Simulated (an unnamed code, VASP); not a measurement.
## One calculation of Al2W2O, two programs

```
CELL_PARAMETERS angstrom
4.54744 0.00000 0.00000
0.00000 4.54744 0.00000
0.00000 0.00000 3.88337
ATOMIC_POSITIONS crystal
Al 0.50000 0.50000 0.00000
Al 0.50000 0.50000 0.50000
W 0.00000 0.50000 0.00000
W 0.50000 0.00000 0.00000
O 0.00000 0.00000 0.00000
```

Alike in both runs: task relaxation of cell and atoms; functional PBE; k mesh 4 × 4 × 4; occupations gaussian, width 0.1 eV; no spin polarisation.

```csv
,VASP,unnamed code
version,VASP 6.6.1,unnamed code
potentials or method,"VASP PAW PBE potentials, release 64 (Al, W_sv, O)","scalar-relativistic, plane waves, PAW"
plane-wave cutoff (eV),600,420
valence electrons in the cell,40,40
```

The unnamed code gave:

```
gap on the k mesh at the Fermi level, each at its own relaxed structure (eV) : none
relaxed volume (Å³/atom)                                                     : 19.79
relaxed cell length with the largest relative difference (Å)                 : 4.793
energy change over the relaxation (meV/atom)                                 : -487
```

Question: What did VASP give for the same quantities?

Answer: gap on the k mesh at the Fermi level, each at its own relaxed structure (eV): none; relaxed volume (Å³/atom): 19.73; relaxed cell length with the largest relative difference (Å): 4.775; energy change over the relaxation (meV/atom): -487.

A gap of «none» marks a metal or a gap that the smearing closes.

Caveats: the k mesh is coarse (spacing up to 0.40 Å⁻¹), so the values aren't converged; the volume moved by over 15 % (VASP). The runs have no spin-orbit coupling, so splittings on W are missing.

How long it took:

|  | VASP | unnamed code |
| --- | --- | --- |
| wall time | not given | 18 s |
| run on | 1 core | 1 thread |
| processor | Intel Xeon Platinum 8259CL (Skylake/Cascade Lake) | Intel Xeon Platinum 8581C (Emerald Rapids) |
| launch command | `mpirun -np 1 vasp_std > vasp.out` | `dft run input.yaml --threads 1 --pin off --max-ram 2560MiB --backend cpu --events-out ev --progress --plain --runs-dir out` |

Each run was timed once on a shared host, so it is rough. The unnamed code's time covers its whole relaxation, of 10 steps. The unnamed code was a development build. These times show the scale of the cost.
